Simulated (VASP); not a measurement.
A cell of Sr (fcc) near equilibrium:

```
CELL_PARAMETERS angstrom
      0.00000     3.00923     3.00923
      3.00923     0.00000     3.00923
      3.00923     3.00923     0.00000
ATOMIC_POSITIONS crystal
  Sr 0.00000 0.00000 0.00000
```

The numbers are results of PBE GGA, VASP's PBE PAW potentials (set 64) (plane waves; VASP), not measurements.

```tsv
run	ΔE (meV/atom)	σxx	σyy	σzz	largest shear component, with its sign (GPa)	largest force (eV/Å)
as it is	0.0	0.00	0.00	0.00	0.00	0.000
after one change	15.6	0.90	1.22	1.22	0.00	0.000
```
Stress is in GPa, positive when the cell is compressed.

Problem. Name the change that produced these shifts.
A. biaxial strain of +3.0 % in the xy plane
B. isotropic strain of +1.5 %
C. biaxial strain of -4.0 % in the yz plane
D. uniaxial strain of +3.0 % along y

Solution. C, biaxial strain of -4.0 % in the yz plane

The compound is Sr in the fcc structure.
